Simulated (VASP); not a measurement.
Level of theory: PBEsol GGA, VASP's PBE PAW potentials (set 64) (plane waves; VASP 6.6.1).

Gaps are without spin-orbit coupling.

- volume per atom = 25.17 Å³/atom
- band gap (over mesh and band path) = 0.98 eV
- smallest direct gap (over mesh and band path) = 0.99 eV

### Question
Which relaxed crystal gives these values?
(A) ZnCl2, P4_2/nmc (137)
(B) ZnCl2, I-42d (122)
(C) PbS, Cmcm (63)
(D) AgCl, Fm-3m (225)

### Answer
C, PbS, Cmcm (63)
